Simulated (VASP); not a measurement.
# CaTiN2 (P3m1) in VASP: single point with PBE

Aim: the single point of CaTiN2 with PBE.

Everything below comes from runs of VASP 6.6.1. Logs are shortened: lines on timing, memory, paths and dates and some standing lists are left out, and cuts for length are marked.

## 1. The cell of the first run

Symmetry: P3m1, No. 156, trigonal system. The conventional cell has a = 3.493 Å, b = 3.493 Å, c = 5.662 Å, α = 90.00°, β = 90.00°, γ = 120.00°. Ca (site symmetry 3m) has 4 N at 2.22 to 2.48 Å within 2.9 Å. Within 2.3 Å of Ti (site symmetry 3m) lie 4 N at 1.76 to 2.08 Å. Within 2.8 Å of N (site symmetry 3m) lie 3 Ti at 2.08 Å and 1 Ca at 2.48 Å. Within 2.3 Å of N (site symmetry 3m) lie 1 Ti at 1.76 Å and 3 Ca at 2.22 Å.

## 2. Single point, PBE

The input, INCAR:

```
SYSTEM = CaTiN2
PREC     = Accurate       ! precision mode
ENCUT    = 600            ! plane-wave cutoff, eV
EDIFF    = 1E-6           ! SCF threshold, eV
ISMEAR   = 0              ! smearing method
SIGMA    = 0.01           ! smearing width, eV
LREAL    = .FALSE.        ! projectors in reciprocal space
LASPH    = .TRUE.         ! aspherical terms in the spheres
NELM     = 120            ! most SCF steps
ALGO     = Normal         ! electronic algorithm
ISIF     = 2              ! what is computed and relaxed
LWAVE    = .FALSE.        ! write WAVECAR
LCHARG   = .FALSE.        ! write CHGCAR
GGA      = PE             ! functional
NBANDS   = 24             ! bands
GGA_COMPAT= .FALSE.
```

The input, KPOINTS:

```
Automatic mesh
0
G
  6 6 2
  0 0 0
```

The input, POSCAR:

```
CaTiN2
1.0
    3.4933365219      0.0000000000      0.0000000000
   -1.7466682609      3.0253181719      0.0000000000
    0.0000000000      0.0000000000      5.6618755719
Ca Ti N
1 1 2
Direct
    0.3333333333      0.6666666667     -0.0127252552
    0.6666666667      0.3333333333      0.5139101188
    0.3333333333      0.6666666667      0.4246125229
    0.6666666667      0.3333333333      0.8242026134
```

Potentials or basis: VASP PAW PBE potentials, release 64 (Ca_sv, Ti_sv, N).

On the command line:

```sh
cat potpaw_PBE.64/Ca_sv/POTCAR potpaw_PBE.64/Ti_sv/POTCAR potpaw_PBE.64/N/POTCAR > POTCAR
mpirun -np 1 vasp_std > vasp.out
```

OUTCAR:

```text
SYSTEM = CaTiN2
   PREC = Accurate
   ENCUT = 600
   EDIFF = 1E-6
   ISMEAR = 0
   LREAL = .FALSE.
   LASPH = .TRUE.
   NELM = 120
   ISIF = 2
   GGA = PE

 ion  position               nearest neighbor table
   1  0.333  0.667  0.987-   4 2.22   4 2.22   4 2.22   3 2.48
   2  0.667  0.333  0.514-   4 1.76   3 2.08   3 2.08   3 2.08
   3  0.333  0.667  0.425-   2 2.08   2 2.08   2 2.08   1 2.48
   4  0.667  0.333  0.824-   2 1.76   1 2.22   1 2.22   1 2.22

  LATTYP: Found a hexagonal cell.
 ALAT       =     3.4933365219
 C/A-ratio  =     1.6207644286

  Lattice vectors:

 A1 = (   3.4933365219,   0.0000000000,   0.0000000000)
 A2 = (  -1.7466682609,   3.0253181719,   0.0000000000)
 A3 = (   0.0000000000,   0.0000000000,   5.6618755719)

Analysis of symmetry for initial positions (statically):
=====================================================================
 Subroutine PRICEL returns:
 Original cell was already a primitive cell.

 Routine SETGRP: Setting up the symmetry group for a
 hexagonal supercell.

 Subroutine GETGRP returns: Found  6 space group operations
 (whereof  6 operations were pure point group operations)
 out of a pool of 24 trial point group operations.

The static configuration has the point symmetry C_3v.

Analysis of symmetry for dynamics (positions and initial velocities):
=====================================================================
 Subroutine PRICEL returns:
 Original cell was already a primitive cell.

 Routine SETGRP: Setting up the symmetry group for a
 hexagonal supercell.

 Subroutine GETGRP returns: Found  6 space group operations
 (whereof  6 operations were pure point group operations)
 out of a pool of 24 trial point group operations.

The dynamic configuration has the point symmetry C_3v.

 Subroutine INISYM returns: Found  6 space group operations
 (whereof  6 operations are pure point group operations),
 and found     1 'primitive' translations

----------------------------------------------------------------------------------------

                                     Primitive cell

  volume of cell :      59.8373

  direct lattice vectors                    reciprocal lattice vectors
     3.493336522  0.000000000  0.000000000     0.286259281  0.165271873  0.000000000
    -1.746668261  3.025318172  0.000000000     0.000000000  0.330543746  0.000000000
     0.000000000  0.000000000  5.661875572     0.000000000  0.000000000  0.176619918

  length of vectors
     3.493336522  3.493336522  5.661875572     0.330543746  0.330543746  0.176619918

  position of ions in fractional coordinates (direct lattice)
     0.333333333  0.666666667  0.987274745
     0.666666667  0.333333333  0.513910119
     0.333333333  0.666666667  0.424612523
     0.666666667  0.333333333  0.824202613

  ion indices of the primitive-cell ions
   primitive index   ion index
                 1           1
                 2           2
                 3           3
                 4           4

----------------------------------------------------------------------------------------

 KPOINTS: Automatic mesh

Automatic generation of k-mesh.
 Grid dimensions read from file:
 generate k-points for:    6    6    2

 Generating k-lattice:

  Cartesian coordinates                     Fractional coordinates (reciprocal lattice)
     0.047709880  0.027545312  0.000000000     0.166666667  0.000000000  0.000000000
     0.000000000  0.055090624  0.000000000     0.000000000  0.166666667  0.000000000
     0.000000000  0.000000000  0.088309959     0.000000000  0.000000000  0.500000000

  Length of vectors
     0.055090624  0.055090624  0.088309959

  Shift w.r.t. Gamma in fractional coordinates (k-lattice)
     0.000000000  0.000000000  0.000000000

 Subroutine IBZKPT returns following result:
 ===========================================

 Found     14 irreducible k-points:

 Following reciprocal coordinates:
            Coordinates               Weight
  0.000000  0.000000  0.000000      1.000000
  0.166667  0.000000  0.000000      6.000000
  0.333333 -0.000000  0.000000      6.000000
  0.500000  0.000000  0.000000      3.000000
  0.166667  0.166667  0.000000      6.000000
  0.333333  0.166667  0.000000     12.000000
  0.333333  0.333333  0.000000      2.000000
  0.000000  0.000000  0.500000      1.000000
  0.166667  0.000000  0.500000      6.000000
  0.333333 -0.000000  0.500000      6.000000
  0.500000  0.000000  0.500000      3.000000
  0.166667  0.166667  0.500000      6.000000
  0.333333  0.166667  0.500000     12.000000
  0.333333  0.333333  0.500000      2.000000
   k-points           NKPTS =     14   k-points in BZ     NKDIM =     14   number of bands    NBANDS=     24
   number of dos      NEDOS =    301   number of ions     NIONS =      4
   total plane-waves  NPLWV =  37632
   dimension x,y,z NGX =    28 NGY =   28 NGZ =   48
   dimension x,y,z NGXF=    56 NGYF=   56 NGZF=   96
   ions per type =               1   1   2
   NGX,Y,Z   is equivalent  to a cutoff of  13.33, 13.33, 14.09 a.u.
   NGXF,Y,Z  is equivalent  to a cutoff of  26.65, 26.65, 28.19 a.u.
 SYSTEM =  CaTiN2
   PREC   = accura    normal or accurate (medium, high low for compatibility)
   ISTART =      0    job   : 0-new  1-cont  2-samecut
   ICHARG =      2    charge: 1-file 2-atom 10-const
   ISPIN  =      1    spin polarized calculation?
   LNONCOLLINEAR =      F non collinear calculations
   LSORBIT =      F    spin-orbit coupling
   LASPH  =      T    aspherical Exc in radial PAW
   ENCUT  =  600.0 eV  44.10 Ry    6.64 a.u.   6.98  6.98 11.31*2*pi/ulx,y,z
   NELM   =    120;   NELMIN=  2; NELMDL= -5     # of ELM steps
   EDIFF  = 0.1E-05   stopping-criterion for ELM
   LREAL  =      F    real-space projection
   EDIFFG = 0.1E-04   stopping-criterion for IOM
   NSW    =      0    number of steps for IOM
   IBRION =     -1    ionic relax: 0-MD 1-quasi-New 2-CG
   NFREE  =      0    steps in history (QN), initial steepest desc. (CG)
   ISIF   =      2    stress and relaxation
   ISYM   =      2    0-nonsym 1-usesym 2-fastsym
   POTIM  = 0.5000    time-step for ionic-motion
   TEBEG  =    0.0;   TEEND  =   0.0 temperature during run
   PSTRESS=    0.0 pullay stress
   NELECT =      32.0000    total number of electrons
   NUPDOWN=      -1.0000    fix difference up-down
   EMIN   =  10.00;   EMAX   =-10.00  energy-range for DOS
   EFERMI =   0.00;   METHOD = LEGACY
   ISMEAR =     0;   SIGMA  =   0.01  broadening in eV -4-tet -1-fermi 0-gaus
   EFERMI_NEDOS =   21; number of points for ismear=-14 and -15
   IALGO  =     38    algorithm
   IMIX   =      4    mixing-type and parameters
     AMIX     =   0.40;   BMIX     =  1.00
     AMIX_MAG =   1.60;   BMIX_MAG =  1.00
  volume/ion in A,a.u.               =      14.96       100.95
  Fermi-wavevector in a.u.,A,eV,Ry     =   1.328824  2.511114 24.024814  1.765774
  Thomas-Fermi vector in A             =   2.458033
   LORBIT       =      0    0 simple, 1 ext, 2 COOP (PROOUT), +10 PAW based schemes
   GGA     = PE    functional components
   LHFCALC =     F    Hartree Fock is set to
   AEXX    =    0.0000 exact exchange contribution
   IVDW    =     0    specifies the selected vdW correction
   LEPSILON=     F    determine dielectric tensor
   LRPA    =     F    only Hartree local field effects (RPA)
 non-spin polarized calculation
 Gauss-broadening in eV      SIGMA  =   0.01
  energy-cutoff  :      600.00
  volume of cell :       59.84
 maximum number of plane-waves:      2016
 NGX is ok and might be reduce to    28
   NGX = 13   NGY = 13   NGZ = 23

 number of electron      32.0000000 magnetization

 Free energy of the ion-electron system (eV)
  ---------------------------------------------------
  ext. energy  EPLUGINS =         0.00000000
  ---------------------------------------------------
  free energy    TOTEN  =       -31.24319656 eV

  energy without entropy =      -31.24319656  energy(sigma->0) =      -31.24319656

 E-fermi :   3.8712     XC(G=0): -10.1301

 val. band max:        3.7498230730   @ k =   0.3333   0.3333   0.5000
 cond. band min:       5.4017866326   @ k =   0.3333   0.3333   0.0000
 fundamental gap:      1.6519635595
 Fermi energy:         3.8711872527

 k-point     1 :       0.0000    0.0000    0.0000
  band No.  band energies     occupation
      1     -52.3192      2.00000
      2     -34.5220      2.00000
      3     -28.6545      2.00000
      4     -28.5451      2.00000
      5     -28.5451      2.00000
      6     -15.7093      2.00000
[... 16 lines left out ...]
     23      10.6279      0.00000
     24      10.6279      0.00000

 k-point     2 :       0.1667    0.0000    0.0000
  band No.  band energies     occupation
      1     -52.3168      2.00000
      2     -34.5084      2.00000
      3     -28.6511      2.00000
      4     -28.5746      2.00000
      5     -28.5518      2.00000
      6     -15.7266      2.00000
[... 16 lines left out ...]
     23       9.9885      0.00000
     24      10.5738      0.00000

 k-point     3 :       0.3333   -0.0000    0.0000
  band No.  band energies     occupation
      1     -52.3121      2.00000
      2     -34.4811      2.00000
      3     -28.6457      2.00000
      4     -28.6318      2.00000
      5     -28.5652      2.00000
      6     -15.9618      2.00000
[... 16 lines left out ...]
     23      10.1412      0.00000
     24      10.8051      0.00000

 k-point     4 :       0.5000    0.0000    0.0000
  band No.  band energies     occupation
      1     -52.3098      2.00000
      2     -34.4674      2.00000
      3     -28.6635      2.00000
      4     -28.6396      2.00000
      5     -28.5720      2.00000
      6     -16.0919      2.00000
[... 16 lines left out ...]
     23      10.7444      0.00000
     24      11.2493      0.00000

 k-point     5 :       0.1667    0.1667    0.0000
  band No.  band energies     occupation
      1     -52.3133      2.00000
      2     -34.4880      2.00000
      3     -28.6463      2.00000
      4     -28.6132      2.00000
      5     -28.5671      2.00000
      6     -15.8735      2.00000
[... 16 lines left out ...]
     23       9.8109      0.00000
     24      10.5504      0.00000

 k-point     6 :       0.3333    0.1667    0.0000
  band No.  band energies     occupation
      1     -52.3098      2.00000
      2     -34.4674      2.00000
      3     -28.6506      2.00000
      4     -28.6389      2.00000
      5     -28.5857      2.00000
      6     -16.0304      2.00000
[... 16 lines left out ...]
     23      10.5028      0.00000
     24      10.9732      0.00000
[... 109 lines left out ...]
 k-point    11 :       0.5000    0.0000    0.5000
  band No.  band energies     occupation
      1     -52.3098      2.00000
      2     -34.4674      2.00000
      3     -28.6639      2.00000
      4     -28.6398      2.00000
      5     -28.5719      2.00000
      6     -16.0872      2.00000
[... 16 lines left out ...]
     23       9.5780      0.00000
     24      11.3707      0.00000

 k-point    12 :       0.1667    0.1667    0.5000
  band No.  band energies     occupation
      1     -52.3133      2.00000
      2     -34.4881      2.00000
      3     -28.6459      2.00000
      4     -28.6134      2.00000
      5     -28.5670      2.00000
      6     -15.8726      2.00000
[... 16 lines left out ...]
     23       9.4082      0.00000
     24      10.6888      0.00000

 k-point    13 :       0.3333    0.1667    0.5000
  band No.  band energies     occupation
      1     -52.3098      2.00000
      2     -34.4674      2.00000
      3     -28.6509      2.00000
      4     -28.6391      2.00000
      5     -28.5857      2.00000
      6     -16.0259      2.00000
[... 16 lines left out ...]
     23       9.4197      0.00000
     24      11.0603      0.00000

 k-point    14 :       0.3333    0.3333    0.5000
  band No.  band energies     occupation
      1     -52.3086      2.00000
      2     -34.4605      2.00000
      3     -28.6430      2.00000
      4     -28.6383      2.00000
      5     -28.6111      2.00000
      6     -15.9974      2.00000
[... 16 lines left out ...]
     23       9.5200      0.00000
     24      11.0332      0.00000

------------------------ aborting loop because EDIFF is reached ----------------------------------------

  FORCE on cell =-STRESS in cart. coord.  units (eV):
  Direction    XX          YY          ZZ          XY          YZ          ZX
  --------------------------------------------------------------------------------------
  -------------------------------------------------------------------------------------
  Total        0.6553124      0.6553124      1.1932656      0.0000000     -0.0000000     -0.0000000
  in kB       17.5463641     17.5463641     31.9503720      0.0000000     -0.0000000     -0.0000000
  external PRESSURE =      22.3477000 kB  Pullay stress =       0.0000000 kB

 VOLUME and BASIS-vectors are now :
 -----------------------------------------------------------------------------
  energy-cutoff  :      600.00
  volume of cell :       59.84
      direct lattice vectors                 reciprocal lattice vectors
     3.493336522  0.000000000  0.000000000     0.286259281  0.165271873  0.000000000
    -1.746668261  3.025318172  0.000000000     0.000000000  0.330543746  0.000000000
     0.000000000  0.000000000  5.661875572     0.000000000  0.000000000  0.176619918

 POSITION                                       TOTAL-FORCE (eV/Angst)
 -----------------------------------------------------------------------------------
     -0.00000      2.01688      5.58983        -0.000000      0.000000      0.076105
      1.74667      1.00844      2.90970         0.000000     -0.000000     -0.346189
     -0.00000      2.01688      2.40410        -0.000000      0.000000      0.008707
      1.74667      1.00844      4.66653         0.000000      0.000000      0.261378
 -----------------------------------------------------------------------------------
    total drift:                               -0.000001      0.000000     -0.000340

  FREE ENERGIE OF THE ION-ELECTRON SYSTEM (eV)
  ---------------------------------------------------
  free  energy   TOTEN  =       -31.2431965648 eV

  energy  without entropy=      -31.2431965648  energy(sigma->0) =      -31.24319656
```

It took 26 s on 1 thread of Intel Xeon Platinum 8375C at 2.90GHz (Ice Lake), shared host; peak memory 0.19 GiB.

Results:

```yaml
Free_energy: -31.2432 eV
Pressure: 2.2 GPa
Largest_force: 0.346 eV/Å
Band_gap_on_the_k_mesh: 1.65 eV (least direct gap 1.68 eV)
```

Forces on the atoms (eV/Å):
```
Ca   0.000  0.000  0.076
Ti   0.000  0.000 -0.346
N    0.000  0.000  0.009
N    0.000  0.000  0.261
```

Stress tensor (GPa, compression positive):
```
1.75 0.00 0.00
0.00 1.75 0.00
0.00 0.00 3.20
```

Levels at points of the mesh, in eV from the valence-band top:
```
           k point  band 14  band 15  band 16  band 17  band 18  band 19
(0.00, 0.00, 0.00)    -2.00    -1.15    -1.15     2.97     2.97     3.10
(0.50, 0.00, 0.00)    -1.51    -0.86    -0.86     2.57     2.86     3.19
(0.00, 0.00, 0.50)    -1.96    -1.21    -1.21     3.19     3.19     3.77
(0.50, 0.00, 0.50)    -1.56    -1.00    -0.61     2.76     3.13     3.68
```

Caveat: the k points lie up to 0.55 Å⁻¹ apart.
